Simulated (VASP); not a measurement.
The system is Al3InN4.

```
Al In N
1.0
     3.27001    0.00000    0.00000
    -1.63501    2.83191    0.00000
     0.00000    0.00000   10.49633
Al In N
3 1 4
Direct
  0.66667 0.33333 0.75000
  0.33333 0.66667 0.51000
  0.66667 0.33333 0.27000
  0.33333 0.66667 0.00000
  0.66667 0.33333 0.93500
  0.33333 0.66667 0.69500
  0.66667 0.33333 0.45500
  0.33333 0.66667 0.20500
```

The cell was built by a generator and needn't be a form met in nature.

- Program: VASP 6.6.1
- Task: relaxation of cell and atoms
- Functional: PBE
- Potentials or basis: VASP PAW PBE potentials, release 64 (Al, In_d, N)
- Cutoff: 520 eV
- k mesh: 5 × 5 × 2
- Occupations: gaussian, width 0.15 eV
- Spin: no spin polarisation

At the start: pressure -1.1 GPa; volume 12.15 Å³/atom.

How do energy, volume and symmetry change on relaxing?

Over 9 steps the energy falls by 57.4 meV/atom and the volume is 11.90 Å³/atom (-2.0 %); space group P3m1 (No. 156, to 0.05 Å).

Step by step:
```
step  energy change (eV)  largest force (eV/Å)  pressure (GPa)  volume (Å³)
   1              0.0000                2.8469           -1.07        97.20
   2             -0.2772                2.0502           -0.75        96.06
   3             -0.3186                1.3113           -0.77        96.35
   4             -0.4195                0.6744           -0.05        95.30
   5             -0.4196                0.6729           -0.03        95.31
   6             -0.4531                0.2963            0.31        95.03
   7             -0.4563                0.2613            0.54        94.91
   8             -0.4578                0.1148           -0.41        95.42
   9             -0.4589                0.0663           -0.03        95.23
```

Final structure:
```
CELL_PARAMETERS angstrom
3.22725 0.00000 0.00000
-1.61363 2.79488 0.00000
0.00000 0.00000 10.55797
ATOMIC_POSITIONS crystal
Al 0.66667 0.33333 0.74374
Al 0.33333 0.66667 0.50871
Al 0.66667 0.33333 0.27341
In 0.33333 0.66667 0.01015
N 0.66667 0.33333 0.92175
N 0.33333 0.66667 0.68874
N 0.66667 0.33333 0.45360
N 0.33333 0.66667 0.21990
```

Caveat: the k mesh is coarse (spacing up to 0.44 Å⁻¹), so the values aren't converged; the relaxation stopped at a loose force limit of 0.08 eV/Å, so its end isn't a converged minimum.

Run time: the PBE cell relaxation behind this (8 atoms in its input) took 64 s of wall time on one MPI rank of Intel Xeon Platinum 8488C (Sapphire Rapids). Command: `mpirun -np 1 vasp_std > vasp.out`. The host was shared with other jobs.
